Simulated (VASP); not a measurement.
Take SrTe (rock salt), without spin-orbit terms, in VASP with PAW potentials, and its band gap.

Question: One run gives 1.67 eV. Which level is it?
A. Hartree-Fock (PBE cell)
B. r2SCAN (own cell)
C. rev-vdW-DF2 (starting cell)
D. SCAN (own cell)

Answer: C, rev-vdW-DF2 (starting cell).  The others give 2.15 (r2SCAN (own cell)), 2.13 (SCAN (own cell)), 8.18 (Hartree-Fock (PBE cell)).

Only levels that ran to the end are used. Left out are those held back, those with too coarse a band path, GW runs whose mesh misses a band edge, hybrids' fits of cells that aren't cubic and levels without matching references; a question may draw on a part of the rest.

The compound is SrTe in the rock salt structure.
